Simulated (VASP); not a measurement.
Calculation: PBE GGA with D3 dispersion (Becke-Johnson damping), VASP's PBE PAW potentials (set 64) (plane waves; VASP 6.6.1).

Input for VASP

**INCAR**
```
ALGO = Normal
EDIFF = 1E-7
ENCUT = 530
GGA = PE
IBRION = 6
ISIF = 3
ISMEAR = 1
ISPIN = 2
IVDW = 12
LASPH = .True.
LCHARG = .False.
LMAXMIX = 4
LORBIT = 10
LREAL = .False.
LWAVE = .False.
MAGMOM = 1.6
NELM = 100
NFREE = 2
NSW = 1
POTIM = 0.015
PREC = Accurate
SIGMA = 0.1
SYSTEM = Co
```

### POSCAR
```
Co
1.7381370
  0.0000000000   0.9999999645   0.9999999645
  0.9999999645   0.0000000000   0.9999999645
  0.9999999645   0.9999999645   0.0000000000
Co
1
Cart
  0.0000000000   0.0000000000   0.0000000000
```

### KPOINTS
```
kpoints
0
G
16 16 16
```

POTCAR, in this order: Co (PBE.64 set). Program: vasp_std.

What VASP printed:

**OSZICAR**
```
...
DAV:   5    -0.700971868255E+01    0.24737E-03   -0.29951E-04 55963   0.167E-01    0.415E-02
DAV:   6    -0.700970231877E+01    0.16364E-04   -0.14617E-04 52194   0.114E-01    0.165E-02
DAV:   7    -0.700970160456E+01    0.71421E-06   -0.14930E-05 49177   0.498E-02    0.100E-02
DAV:   8    -0.700970281078E+01   -0.12062E-05   -0.17993E-06 44345   0.171E-02    0.404E-03
DAV:   9    -0.700970282676E+01   -0.15979E-07   -0.47326E-07 21985   0.822E-03
   8 F= -.74407947E+01 E0= -.74407394E+01  d E =-.165968E-03  mag=     1.5895
       N       E                     dE             d eps       ncg     rms          rms(c)
DAV:   1    -0.703431411546E+01   -0.24611E-01   -0.47645E-01 43554   0.663E+00    0.103E+00
DAV:   2    -0.701556107715E+01    0.18753E-01   -0.16694E-02 43337   0.201E+00    0.518E-01
DAV:   3    -0.700958317123E+01    0.59779E-02   -0.20312E-02 43704   0.130E+00    0.126E-01
DAV:   4    -0.700977199725E+01   -0.18883E-03   -0.97136E-04 46994   0.393E-01    0.418E-02
DAV:   5    -0.700971637207E+01    0.55625E-04   -0.10446E-04 56666   0.134E-01    0.257E-02
DAV:   6    -0.700970248403E+01    0.13888E-04   -0.25543E-05 50699   0.711E-02    0.127E-02
DAV:   7    -0.700970258489E+01   -0.10085E-06   -0.21712E-06 50682   0.169E-02    0.637E-03
DAV:   8    -0.700970282129E+01   -0.23641E-06   -0.91436E-07 40050   0.121E-02    0.119E-03
DAV:   9    -0.700970282581E+01   -0.45156E-08   -0.38984E-08 20406   0.234E-03
   9 F= -.74407947E+01 E0= -.74407394E+01  d E =-.165855E-03  mag=     1.5896
       N       E                     dE             d eps       ncg     rms          rms(c)
DAV:   1    -0.698977540162E+01    0.19927E-01   -0.43533E-01 43541   0.639E+00    0.650E-01
DAV:   2    -0.699234680940E+01   -0.25714E-02   -0.80790E-03 46562   0.129E+00    0.359E-01
DAV:   3    -0.700621748295E+01   -0.13871E-01   -0.91039E-03 46423   0.110E+00    0.158E-01
DAV:   4    -0.700640918294E+01   -0.19170E-03   -0.91453E-04 46936   0.416E-01    0.550E-02
DAV:   5    -0.700919984267E+01   -0.27907E-02   -0.29805E-04 47098   0.222E-01    0.351E-02
DAV:   6    -0.700958704768E+01   -0.38721E-03   -0.16572E-05 50039   0.544E-02    0.827E-03
DAV:   7    -0.700965035754E+01   -0.63310E-04   -0.49575E-06 48204   0.270E-02    0.368E-03
DAV:   8    -0.700970259375E+01   -0.52236E-04   -0.64784E-07 38513   0.827E-03    0.131E-03
DAV:   9    -0.700970648194E+01   -0.38882E-05   -0.51144E-08 20270   0.307E-03    0.611E-04
DAV:  10    -0.700970409091E+01    0.23910E-05   -0.48877E-08 20098   0.231E-03    0.279E-04
DAV:  11    -0.700970303565E+01    0.10553E-05   -0.38385E-09 20067   0.949E-04    0.978E-05
DAV:  12    -0.700970359270E+01   -0.55705E-06   -0.86967E-10 20058   0.355E-04    0.640E-05
DAV:  13    -0.700970333023E+01    0.26247E-06   -0.18007E-10 20050   0.164E-04    0.124E-05
DAV:  14    -0.700970330655E+01    0.23686E-07   -0.56735E-11 20039   0.818E-05
  10 F= -.74407952E+01 E0= -.74407399E+01  d E =-.165829E-03  mag=     1.5896
       N       E                     dE             d eps       ncg     rms          rms(c)
DAV:   1    -0.703428242659E+01   -0.24579E-01   -0.48306E-01 43259   0.669E+00    0.103E+00
DAV:   2    -0.701556383278E+01    0.18719E-01   -0.16942E-02 42528   0.202E+00    0.518E-01
DAV:   3    -0.700958759428E+01    0.59762E-02   -0.20287E-02 43374   0.130E+00    0.130E-01
DAV:   4    -0.700977324065E+01   -0.18565E-03   -0.95742E-04 46907   0.393E-01    0.420E-02
DAV:   5    -0.700971755447E+01    0.55686E-04   -0.10644E-04 56694   0.134E-01    0.260E-02
DAV:   6    -0.700970307953E+01    0.14475E-04   -0.26692E-05 50798   0.726E-02    0.129E-02
DAV:   7    -0.700970306687E+01    0.12657E-07   -0.21673E-06 51267   0.165E-02    0.650E-03
DAV:   8    -0.700970324549E+01   -0.17862E-06   -0.97464E-07 39599   0.122E-02    0.124E-03
DAV:   9    -0.700970325792E+01   -0.12427E-07   -0.38428E-08 20550   0.230E-03
  11 F= -.74407952E+01 E0= -.74407399E+01  d E =-.165856E-03  mag=     1.5896
       N       E                     dE             d eps       ncg     rms          rms(c)
DAV:   1    -0.702321126449E+01   -0.13508E-01   -0.41287E-01 43390   0.632E+00    0.644E-01
DAV:   2    -0.701439292389E+01    0.88183E-02   -0.78519E-03 46126   0.124E+00    0.356E-01
DAV:   3    -0.700969205141E+01    0.47009E-02   -0.83889E-03 45736   0.110E+00    0.129E-01
DAV:   4    -0.700987895488E+01   -0.18690E-03   -0.10142E-03 47354   0.436E-01    0.497E-02
DAV:   5    -0.700970285900E+01    0.17610E-03   -0.25897E-04 49368   0.220E-01    0.206E-02
DAV:   6    -0.700970468677E+01   -0.18278E-05   -0.23517E-05 47823   0.602E-02    0.663E-03
DAV:   7    -0.700970098268E+01    0.37041E-05   -0.20574E-06 46354   0.191E-02    0.325E-03
DAV:   8    -0.700970281253E+01   -0.18299E-05   -0.15105E-07 24323   0.558E-03    0.601E-04
DAV:   9    -0.700970298824E+01   -0.17571E-06   -0.18110E-08 20296   0.198E-03    0.254E-04
DAV:  10    -0.700970316614E+01   -0.17789E-06   -0.43583E-09 20143   0.793E-04    0.117E-04
DAV:  11    -0.700970326288E+01   -0.96742E-07   -0.90587E-10 20119   0.421E-04
  12 F= -.74407952E+01 E0= -.74407399E+01  d E =-.165825E-03  mag=     1.5896
       N       E                     dE             d eps       ncg     rms          rms(c)
DAV:   1    -0.703430597324E+01   -0.24603E-01   -0.48277E-01 44182   0.671E+00    0.103E+00
DAV:   2    -0.701556208042E+01    0.18744E-01   -0.16719E-02 42867   0.200E+00    0.518E-01
DAV:   3    -0.700958668537E+01    0.59754E-02   -0.20269E-02 43585   0.130E+00    0.124E-01
DAV:   4    -0.700977221124E+01   -0.18553E-03   -0.96873E-04 47181   0.392E-01    0.421E-02
DAV:   5    -0.700971680727E+01    0.55404E-04   -0.10274E-04 56580   0.134E-01    0.259E-02
DAV:   6    -0.700970288771E+01    0.13920E-04   -0.25462E-05 51061   0.710E-02    0.128E-02
DAV:   7    -0.700970297740E+01   -0.89691E-07   -0.21695E-06 50703   0.170E-02    0.642E-03
DAV:   8    -0.700970321588E+01   -0.23848E-06   -0.93570E-07 40263   0.122E-02    0.118E-03
DAV:   9    -0.700970322731E+01   -0.11425E-07   -0.39398E-08 20462   0.233E-03
  13 F= -.74407951E+01 E0= -.74407398E+01  d E =-.165855E-03  mag=     1.5896
       N       E                     dE             d eps       ncg     rms          rms(c)
DAV:   1    -0.698347030260E+01    0.26233E-01   -0.10298E+00  5707   0.895E+00    0.576E-01
DAV:   2    -0.699424576998E+01   -0.10775E-01   -0.16591E-02  6228   0.167E+00    0.325E-01
DAV:   3    -0.700167726615E+01   -0.74315E-02   -0.27875E-03  6872   0.602E-01    0.275E-01
DAV:   4    -0.701063555714E+01   -0.89583E-02   -0.18258E-03  6820   0.447E-01    0.236E-02
DAV:   5    -0.701084724085E+01   -0.21168E-03   -0.60527E-05  5614   0.814E-02    0.914E-03
DAV:   6    -0.701084225625E+01    0.49846E-05   -0.22058E-06  5806   0.163E-02    0.232E-03
DAV:   7    -0.701087769352E+01   -0.35437E-04   -0.25470E-07  5794   0.607E-03    0.851E-04
DAV:   8    -0.701086883807E+01    0.88555E-05   -0.48005E-08  3166   0.221E-03    0.131E-04
DAV:   9    -0.701087037477E+01   -0.15367E-05   -0.15309E-09  2703   0.558E-04    0.693E-05
DAV:  10    -0.701087037680E+01   -0.20367E-08   -0.39724E-10  2674   0.229E-04
  14 F= -.74419634E+01 E0= -.74418994E+01  d E =-.191748E-03  mag=     1.5900
       N       E                     dE             d eps       ncg     rms          rms(c)
DAV:   1    -0.700153228824E+01    0.93381E-02   -0.32690E+00  5526   0.154E+01    0.837E-01
DAV:   2    -0.700979054653E+01   -0.82583E-02   -0.41007E-02  5339   0.257E+00    0.431E-01
DAV:   3    -0.701124103661E+01   -0.14505E-02   -0.17033E-03  5834   0.417E-01    0.933E-02
DAV:   4    -0.701081945030E+01    0.42159E-03   -0.83291E-04  5476   0.248E-01    0.412E-02
DAV:   5    -0.701087125469E+01   -0.51804E-04   -0.12495E-04  5441   0.103E-01    0.409E-03
DAV:   6    -0.701087004351E+01    0.12112E-05   -0.21063E-06  6816   0.155E-02    0.171E-03
DAV:   7    -0.701087045541E+01   -0.41190E-06   -0.21134E-07  5614   0.527E-03    0.103E-03
DAV:   8    -0.701087041021E+01    0.45197E-07   -0.26725E-08  2780   0.193E-03
  15 F= -.74419634E+01 E0= -.74418995E+01  d E =-.191748E-03  mag=     1.5900
```

### OUTCAR
```
------------------------ aborting loop because EDIFF is reached ----------------------------------------
 Edisp (eV)   -0.43109
  FORCE on cell =-STRESS in cart. coord.  units (eV):
  Direction    XX          YY          ZZ          XY          YZ          ZX
  --------------------------------------------------------------------------------------
  Total       0.03755     0.03755     0.03755     0.00000    -0.00000    -0.00000
  in kB       5.72792     5.72792     5.72792     0.00000    -0.00000    -0.00000
  external pressure =        5.73 kB  Pullay stress =        0.00 kB
  volume of cell :       10.50
      direct lattice vectors                 reciprocal lattice vectors
     0.000000000  1.738136938  1.738136938    -0.287664331  0.287664331  0.287664331
     1.738136938  0.000000000  1.738136938     0.287664331 -0.287664331  0.287664331
     1.738136938  1.738136938  0.000000000     0.287664331  0.287664331 -0.287664331
 POSITION                                       TOTAL-FORCE (eV/Angst)
 -----------------------------------------------------------------------------------
     -0.01500      0.00000      0.00000        -0.000000     -0.000000      0.000000
 -----------------------------------------------------------------------------------
    total drift:                                0.000006      0.000000     -0.000000
  FREE ENERGIE OF THE ION-ELECTRON SYSTEM (eV)
  ---------------------------------------------------
  free  energy   TOTEN  =        -7.4419633911 eV

  energy  without entropy=       -7.4417716428  energy(sigma->0) =       -7.44189947

   1 f  =    0.000000 THz     0.000000 2PiTHz    0.000000 cm-1     0.000000 meV
             X         Y         Z           dx          dy          dz
      0.000000  0.000000  0.000000     0.707107   -0.707107    0.000000

   2 f  =    0.000000 THz     0.000000 2PiTHz    0.000000 cm-1     0.000000 meV
             X         Y         Z           dx          dy          dz
      0.000000  0.000000  0.000000    -0.707107   -0.707107    0.000000

   3 f  =    0.000000 THz     0.000000 2PiTHz    0.000000 cm-1     0.000000 meV
             X         Y         Z           dx          dy          dz
      0.000000  0.000000  0.000000     0.000000    0.000000    1.000000

 ELASTIC MODULI CONTR FROM IONIC RELAXATION (kBar)
 Direction    XX          YY          ZZ          XY          YZ          ZX
 --------------------------------------------------------------------------------
 XX           0.0000      0.0000      0.0000      0.0000      0.0000      0.0000
 YY           0.0000      0.0000      0.0000      0.0000      0.0000      0.0000
 ZZ           0.0000      0.0000      0.0000      0.0000      0.0000      0.0000
 XY           0.0000      0.0000      0.0000      0.0000      0.0000      0.0000
 YZ           0.0000      0.0000      0.0000      0.0000      0.0000      0.0000
 ZX           0.0000      0.0000      0.0000      0.0000      0.0000      0.0000
 --------------------------------------------------------------------------------

 TOTAL ELASTIC MODULI (kBar)
 Direction    XX          YY          ZZ          XY          YZ          ZX
 --------------------------------------------------------------------------------
 XX        3311.9649   1869.7857   1869.7857      0.0000     -0.0000      0.0000
 YY        1869.7857   3311.9649   1869.7857      0.0000      0.0000      0.0000
 ZZ        1869.7857   1869.7857   3311.9649     -0.0000      0.0000     -0.0000
 XY           0.0000      0.0000     -0.0000   1593.7572      0.0000     -0.0000
 YZ          -0.0000      0.0000      0.0000      0.0000   1593.7572      0.0000
 ZX           0.0000      0.0000     -0.0000     -0.0000      0.0000   1593.7572
 --------------------------------------------------------------------------------
```
(Selected blocks of OUTCAR.)

Finite-difference elastic constants of metals are sensitive to mesh and smearing; shear constants can be off by tens of GPa.

The structure comes from a measured Co entry (Fm-3m) of the Crystallography Open Database, whose conditions weren't checked. It was relaxed first, which changed the volume by -6 %.
